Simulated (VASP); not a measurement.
A run of VASP 6.6.1:

The input INCAR:

```
SYSTEM = Al11H3CO16
  PREC = Accurate
  ENCUT = 400
  EDIFF = 1E-6
  ISMEAR = 0
  SIGMA = 0.05
  LREAL = Auto
  LASPH = .True.
  NELM = 80
  ALGO = Fast
  ISIF = 2
  LWAVE = .False.
  LCHARG = .False.
  GGA = PE
  IVDW = 12
  ISYM = 0
  LUSENCCL = .False.
```

KPOINTS

```
Automatic mesh
0
Gamma
  1 1 1
  0 0 0
```

File POSCAR:

```
Al11H3CO16
1.0
    9.5180000000      0.0000000000      0.0000000000
   -4.7590000000      8.2428297932      0.0000000000
    0.0000000000      0.0000000000     23.6715122133
Al O C H
33 48 3 9
Direct
    0.0000000000      0.0000000000      0.1970793680
    0.3333333333      0.1666666667      0.3800137447
    0.3333333333      0.1666666667      0.2678822892
    0.1666666667      0.3333333333      0.4508166659
    0.0000000000      0.0000000000      0.3593494775
    0.3333333333      0.1666666667      0.1056121796
    0.1666666667      0.3333333333      0.1764151008
    0.1666666667      0.3333333333      0.2885465564
    0.0000000000      0.5000000000      0.1970793680
    0.3333333333      0.6666666667      0.3800137447
    0.3333333333      0.6666666667      0.2678822892
    0.1666666667      0.8333333333      0.4508166659
    0.0000000000      0.5000000000      0.3593494775
    0.3333333333      0.6666666667      0.1056121796
    0.1666666667      0.8333333333      0.1764151008
    0.1666666667      0.8333333333      0.2885465564
    0.5000000000      0.0000000000      0.1970793680
    0.8333333333      0.1666666667      0.3800137447
    0.8333333333      0.1666666667      0.2678822892
    0.6666666667      0.3333333333      0.4508166659
    0.5000000000      0.0000000000      0.3593494775
    0.8333333333      0.1666666667      0.1056121796
    0.6666666667      0.3333333333      0.1764151008
    0.6666666667      0.3333333333      0.2885465564
    0.5000000000      0.5000000000      0.1970793680
    0.8333333333      0.6666666667      0.3800137447
    0.8333333333      0.6666666667      0.2678822892
    0.6666666667      0.8333333333      0.4508166659
    0.5000000000      0.5000000000      0.3593494775
    0.8333333333      0.6666666667      0.1056121796
    0.6666666667      0.8333333333      0.1764151008
    0.6666666667      0.8333333333      0.2885465564
    0.6531200000      0.6531200000      0.4952199927
    0.1531200000      0.0000000000      0.1410136402
    0.0000000000      0.1531200000      0.1410136402
    0.3468800000      0.3468800000      0.1410136402
    0.4864533333      0.1666666667      0.3239480170
    0.3333333333      0.3197866667      0.3239480170
    0.1802133333      0.0135466667      0.3239480170
    0.3468800000      0.0000000000      0.4154152053
    0.0000000000      0.3468800000      0.4154152053
    0.1531200000      0.1531200000      0.4154152053
    0.0135466667      0.3333333333      0.2324808286
    0.1666666667      0.1802133333      0.2324808286
    0.3197866667      0.4864533333      0.2324808286
    0.1531200000      0.5000000000      0.1410136402
    0.0000000000      0.6531200000      0.1410136402
    0.3468800000      0.8468800000      0.1410136402
    0.4864533333      0.6666666667      0.3239480170
    0.3333333333      0.8197866667      0.3239480170
    0.1802133333      0.5135466667      0.3239480170
    0.3468800000      0.5000000000      0.4154152053
    0.0000000000      0.8468800000      0.4154152053
    0.1531200000      0.6531200000      0.4154152053
    0.0135466667      0.8333333333      0.2324808286
    0.1666666667      0.6802133333      0.2324808286
    0.3197866667      0.9864533333      0.2324808286
    0.6531200000      0.0000000000      0.1410136402
    0.5000000000      0.1531200000      0.1410136402
    0.8468800000      0.3468800000      0.1410136402
    0.9864533333      0.1666666667      0.3239480170
    0.8333333333      0.3197866667      0.3239480170
    0.6802133333      0.0135466667      0.3239480170
    0.8468800000      0.0000000000      0.4154152053
    0.5000000000      0.3468800000      0.4154152053
    0.6531200000      0.1531200000      0.4154152053
    0.5135466667      0.3333333333      0.2324808286
    0.6666666667      0.1802133333      0.2324808286
    0.8197866667      0.4864533333      0.2324808286
    0.6531200000      0.5000000000      0.1410136402
    0.5000000000      0.6531200000      0.1410136402
    0.8468800000      0.8468800000      0.1410136402
    0.9864533333      0.6666666667      0.3239480170
    0.8333333333      0.8197866667      0.3239480170
    0.6802133333      0.5135466667      0.3239480170
    0.8468800000      0.5000000000      0.4154152053
    0.5000000000      0.8468800000      0.4154152053
    0.6531200000      0.6531200000      0.4154152053
    0.5135466667      0.8333333333      0.2324808286
    0.6666666667      0.6802133333      0.2324808286
    0.8197866667      0.9864533333      0.2324808286
    0.6666666667      0.8333333333      0.5340390635
    0.8704478446      0.7699926951      0.5316672945
    0.4358161422      0.5361722284      0.5316658507
    0.7384177332      0.9565552149      0.5492775540
    0.5434450081      0.7818622615      0.5492776436
    0.7181377431      0.7615823338      0.5492776419
    0.9670669092      0.8125532045      0.4998658933
    0.8911831063      0.8773867976      0.5555593431
    0.8921189131      0.6945921070      0.5614426518
    0.4089513165      0.6144727013      0.5580687686
    0.4197894428      0.4363257572      0.5590595672
    0.3396282030      0.4828178435      0.4996868393
```

Potentials or basis: VASP PAW PBE potentials, release 64 (Al, O, C, H).

Launch:

```console
$ cat potpaw_PBE.64/Al/POTCAR potpaw_PBE.64/O/POTCAR potpaw_PBE.64/C/POTCAR potpaw_PBE.64/H/POTCAR > POTCAR
$ mpirun -np 1 vasp_gam > vasp.out
```

Hardware: 1 × NVIDIA H100 80GB with 1 thread of AMD EPYC 7R13 Processor (Zen 3) (shared host).

**Question.** Estimate the wall time of this run.

**Answer.** It took 5.3 min on 1 × NVIDIA H100 80GB with 1 thread of AMD EPYC 7R13 Processor (Zen 3), with other jobs on the host, peak memory 1.9 GiB. Counts: scf iterations 30, k points 1.
